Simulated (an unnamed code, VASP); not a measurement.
# AsP in two plane-wave programs, part 2 of 2

Aim: how closely do two programs agree when they are given the same cell, functional and k mesh? The cell is taken from a series of runs on this material, whose earlier steps may have relaxed, scaled, displaced or heated it; both programs get it as it stands.

VASP 6.6.1 and the unnamed code.

So far: Set-up; the unnamed code: single point, PBE, pair 1; VASP: single point, PBE, pair 1; Side by side; What the set-up changes; the unnamed code: single point, PBE, pair 2.

**7. VASP: single point, PBE, pair 2**

Level of this step: PBE; plane waves and PAW (P, As) (VASP).

The same cell, functional and mesh now go to VASP, with its own data sets.

Contents of INCAR:

```
SYSTEM = AsP
PREC = Accurate
ENCUT = 400
EDIFF = 1E-06
NELM = 120
ISMEAR = 0
SIGMA = 0.01
LREAL = .FALSE.
ALGO = Normal
GGA = PE
NBANDS = 16
LORBIT = 11
LWAVE = .FALSE.
LCHARG = .FALSE.
ISIF = 2
LDIPOL = .TRUE.
IDIPOL = 3
DIPOL = 0.5 0.5 0.5
LVHAR = .TRUE.
LASPH = .TRUE.
GGA_COMPAT = .FALSE.
EFERMI = MIDGAP
NELMDL = -8
KPAR = 2
```

Contents of POSCAR:

```
AsP
1.0
    3.4291732804      0.0000000000      0.0000000000
   -1.7145866402      2.9697511748      0.0000000000
    0.0000000000      0.0000000000     34.6000000000
P As
2 2
Direct
    0.3333333333      0.6666666667      0.4559943005
    0.3333333333      0.6666666667      0.5822301036
    0.6666666666      0.3333333334      0.4177698964
    0.6666666666      0.3333333334      0.5440144437
```

Contents of KPOINTS:

```
Automatic mesh
0
Gamma
12 12 1
0 0 0
```

The projector-augmented-wave data sets are P and As (PBE family, release 64).

Launch:

```console
> mpirun -np 2 vasp_std
```

Numbers of over 12 decimals in the logs are rounded to 6 here.

The program printed:

```text
[... set-up lines as in an earlier step ...]
 entering main loop
       N       E                     dE             d eps       ncg     rms          rms(c)
DAV:   1     0.122202667208E+03    0.12220E+03   -0.55043E+03   608   0.703E+02
DAV:   2    -0.637915727348E+01   -0.12858E+03   -0.12163E+03   944   0.142E+02
DAV:   3    -0.197442440119E+02   -0.13365E+02   -0.13309E+02   824   0.560E+01
DAV:   4    -0.200194940884E+02   -0.27525E+00   -0.27431E+00   920   0.100E+01
[...]
DAV:  22    -0.198232365350E+02   -0.40922E-05   -0.43083E-08   568   0.738E-04    0.309E-04
DAV:  23    -0.198232405507E+02   -0.40156E-05   -0.14524E-07   576   0.828E-04    0.190E-04
DAV:  24    -0.198232413854E+02   -0.83470E-06   -0.11622E-08   520   0.358E-04
   1 F= -.19823241E+02 E0= -.19823241E+02  d E =0.000000E+00
```

OUTCAR, selected parts (step 7):

```text
  Total        1.1438707      1.1438707      0.7944830      0.0000000      0.0000000     -0.0000000
  in kB        5.2011805      5.2011805      3.6125144      0.0000000      0.0000000     -0.0000000
  external PRESSURE =       4.6716251 kB  Pullay stress =       0.0000000 kB

 POSITION                                       TOTAL-FORCE (eV/Angst)
 -----------------------------------------------------------------------------------
     -0.00000      1.97983     15.77740        -0.000000     -0.000000     -0.035404
     -0.00000      1.97983     20.14516         0.000000      0.000000      0.111844
      1.71459      0.98992     14.45484         0.000000     -0.000000     -0.125363
      1.71459      0.98992     18.82290         0.000000      0.000000      0.048923
 -----------------------------------------------------------------------------------
    total drift:                                0.000000     -0.000000     -0.000600

  FREE ENERGIE OF THE ION-ELECTRON SYSTEM (eV)
  ---------------------------------------------------
  free  energy   TOTEN  =       -19.8232413854 eV

  energy  without entropy=      -19.8232413854  energy(sigma->0) =      -19.82324139

[... 3 further parts left out ...]
[key lines of the parts left out:]
E-fermi :  -2.2822
```

**8. Comparison**

What differs besides the data sets and the points named for the pairs above, as far as they apply: fixed occupations in the unnamed code, narrow Gaussian smearing in VASP; the data sets hold 40 valence electrons in the unnamed code (on its PAW soft_1 files) and 20 in VASP. Total energies have different zeros and are not compared.

Both answers:

```
              quantity  unnamed  VASP  difference
gap on the k mesh (eV)   0.783  0.792      -0.008
```

Forces (eV/Å; atoms numbered as in POSCAR):

```
atom       unnamed x, y, z          VASP x, y, z
  P1  0.000, 0.000, -0.062  0.000, 0.000, -0.035
  P2   0.000, 0.000, 0.085   0.000, 0.000, 0.112
 As3  0.000, 0.000, -0.098  0.000, 0.000, -0.125
 As4   0.000, 0.000, 0.075   0.000, 0.000, 0.049
```

The forces differ by 15 meV/Å r.m.s., which is 29.9 % of the r.m.s. force of 0.052 eV/Å (both taken over all components). A gap on the mesh is an upper bound, since the band edges may lie between its points. Where the cell holds vacuum, a pressure given here is an average over it and none of the material.

**9. VASP: single point, PBE, pair 3**

With cell and atoms fixed, the geometry can't cause a difference; cores, projectors, grids and the points listed under the comparison can.

INCAR is that of step 7.

Contents of POSCAR:

```
AsP
1.0
    3.4395743765      0.0000000000      0.0000000000
   -1.7197871883      2.9787587883      0.0000000000
    0.0000000000      0.0000000000     34.2000000000
P As
2 2
Direct
    0.3333333333      0.6666666667      0.4578477812
    1.0000000000      0.0000000000      0.5807533802
    0.6666666666      0.3333333334      0.4192466198
    0.6666666666      0.3333333334      0.5422745579
```

KPOINTS is that of step 7.

Launch:

```console
> mpirun -np 2 vasp_std
```

The program printed:

```text
[... set-up lines as in an earlier step ...]
 entering main loop
       N       E                     dE             d eps       ncg     rms          rms(c)
DAV:   1     0.124261969108E+03    0.12426E+03   -0.53712E+03   608   0.698E+02
DAV:   2    -0.595581141030E+01   -0.13022E+03   -0.12191E+03   968   0.140E+02
DAV:   3    -0.197314398613E+02   -0.13776E+02   -0.13711E+02   888   0.565E+01
DAV:   5    -0.200085482220E+02   -0.84006E-02   -0.83983E-02   912   0.168E+00
[...]
DAV:  22    -0.198075167441E+02   -0.45707E-05   -0.91108E-08   560   0.100E-03    0.577E-04
DAV:  23    -0.198075194169E+02   -0.26728E-05   -0.59470E-08   592   0.712E-04    0.254E-04
DAV:  24    -0.198075200808E+02   -0.66390E-06   -0.15907E-08   496   0.340E-04
   1 F= -.19807520E+02 E0= -.19807520E+02  d E =0.000000E+00
```

From OUTCAR (step 9):

```text
  Total        1.1754912      1.1754912      0.8215149     -0.0000000      0.0000000      0.0000000
  in kB        5.3748186      5.3748186      3.7562966     -0.0000000      0.0000000      0.0000000
  external PRESSURE =       4.8353113 kB  Pullay stress =       0.0000000 kB

 POSITION                                       TOTAL-FORCE (eV/Angst)
 -----------------------------------------------------------------------------------
     -0.00000      1.98584     15.65839         0.000000     -0.000000     -0.043756
      0.00000      0.00000     19.86177        -0.000000      0.000000      0.118224
      1.71979      0.99292     14.33823         0.000000     -0.000000     -0.130205
      1.71979      0.99292     18.54579        -0.000000      0.000000      0.055737
 -----------------------------------------------------------------------------------
    total drift:                                0.000000     -0.000000     -0.000445

  FREE ENERGIE OF THE ION-ELECTRON SYSTEM (eV)
  ---------------------------------------------------
  free  energy   TOTEN  =       -19.8075200808 eV

  energy  without entropy=      -19.8075200808  energy(sigma->0) =      -19.80752008

[... 1 part as in an earlier step ...]

[... 2 further parts left out ...]
[key lines of the parts left out:]
E-fermi :  -2.1748
```

**10. The unnamed code: single point, PBE, pair 3**

The same cell, functional and mesh now go to the unnamed code, which takes its cutoff from its data sets.

The cell is taken from a series of runs on this material, whose earlier steps may have relaxed, scaled, displaced or heated it; both programs get it as it stands.

Contents of input.yaml:

```yaml
crystal:
  lattice:
    - [3.4395743765, 0.0, 0.0]
    - [-1.7197871883, 2.9787587883, 0.0]
    - [0.0, 0.0, 34.2]
  atoms:
    - { symbol: P, position: [0.3333333333, 0.6666666667, 0.4578477812] }
    - { symbol: As, position: [0.6666666667, 0.3333333333, 0.4192466198] }
    - { symbol: P, position: [0.0, 0.0, 0.5807533802] }
    - { symbol: As, position: [0.6666666667, 0.3333333333, 0.5422745579] }
  periodic: [true, true, false]
kpoints:
  mp_grid: { grid: [12, 12, 1] }
hamiltonian:
  xc: pbe
  pseudopotentials: { kind: paw, paw: { folder: soft_1 } }
scf:
  occupations: { method: fixed }
  n_extra_bands: 5
output:
  eigenvalues: true
  forces: true
  stress: true
  band_densities: [{ e_range: [-0.08, 0] }, { e_range: [0.5, 0.63] }]
  volumetric_format: npy
```

Launch:

```console
> dft run input.yaml --threads 4 --pin off --max-ram 17510MiB --backend cpu --events-out ev --progress --plain --runs-dir out
```

The program printed:

```text
[...]
Crystal: 4 atoms, lattice volume = 350.402 Å³
Basis set: ecut = 420 eV, 6823 PW (Γ), exchange–correlation on 48×48×480 points (8 copies of the dense FFT grid, shifted against one another)
Bands: 25, of which v1, the nominal top of the filled ones, is band 20 counted from 1 (19 counted from 0)
Symmetry: 6 space group operations
[...]
k-point 18: bands = [... 16 lower, -8.2931, -8.0030, -7.4363, -7.2229, -4.0559, -3.4323, -1.3529, -0.8728, ... 1 higher]
  ° read free of the cell's end (the report's vacuum.weakly_bound_levels)
--- Band densities, each state counted as filled ---
  window                                       electrons  max residual (eV)  cut levels
  e_range: [-0.08, 0]                           0.166667             1.5e-6           0
  e_range: [0.5, 0.63]                          0.083333             4.7e-4           0
[key lines of the parts left out:]
SCF converged after 11 iterations
Free energy (F): -11223.363440 eV
Fermi energy:    -4.914826 eV
P = ½ c Tr σ = 1.7698 N/m
```

Run time: 5.7 s. Hardware: 4 threads of Arm Neoverse V1, shared host; peak memory 0.64 GiB.

**11. Side by side**

What differs besides the data sets and the points named for the pairs above, as far as they apply: the data sets hold 40 valence electrons in the unnamed code (on its PAW soft_1 files) and 20 in VASP. Total energies have different zeros and are not compared.

Both answers:

```
              quantity  unnamed  VASP  difference
gap on the k mesh (eV)   0.575  0.582      -0.007
```

Forces (eV/Å; atoms numbered as in POSCAR):

```
atom       unnamed x, y, z          VASP x, y, z
  P1  0.000, 0.000, -0.068  0.000, 0.000, -0.044
  P2   0.000, 0.000, 0.091   0.000, 0.000, 0.118
 As3  0.000, 0.000, -0.103  0.000, 0.000, -0.130
 As4   0.000, 0.000, 0.080   0.000, 0.000, 0.056
```

The forces differ by 15 meV/Å r.m.s., which is 27.5 % of the r.m.s. force of 0.055 eV/Å (both taken over all components). A gap on the mesh is an upper bound, since the band edges may lie between its points. Where the cell holds vacuum, a pressure given here is an average over it and none of the material.

**12. Summary of results**

| Property | Result |
| --- | --- |
| r.m.s. force difference (single point, PBE, pair 1) | 13 meV/Å |
| r.m.s. force difference (single point, PBE, pair 2) | 15 meV/Å |
| r.m.s. force difference (single point, PBE, pair 3) | 15 meV/Å |

**Reading.** The r.m.s. force difference is 15 meV/Å (single point, PBE, pair 2), beyond the 12 meV/Å picked in this series as the mark of a large difference. The data sets hold unlike numbers of valence electrons (40 in the unnamed code and 20 in VASP), so part of the differences may come from the potentials. Single point, PBE, pair 1, VASP with the data sets P and As_d and a cutoff of 520 eV: the difference in gap on the k mesh goes from 0.0036 to 3.6e-4 eV. What causes the difference of the single point, PBE, pair 2 pair stays open here. What causes the difference of the single point, PBE, pair 3 pair stays open here. 4 further pairs of this series are not shown here. Such differences can come from data sets, numerical settings and the points named under the comparisons, not from the functional's error against experiment.

[Lines on the potential files, build, host, timing and source positions are cut from VASP's logs without a mark.]

[Logs are printed without paths, hosts, clocks, repeated set-up lines and the standing remarks that a program may print on its own settings, such as how far it seeks lower states.]

[Hosts, paths, dates, database ids (printed as entryN), source tags and the programs' standing remarks are cut or masked in the printed files.]

[VASP runs that did not converge can be left out without a line of their own.]
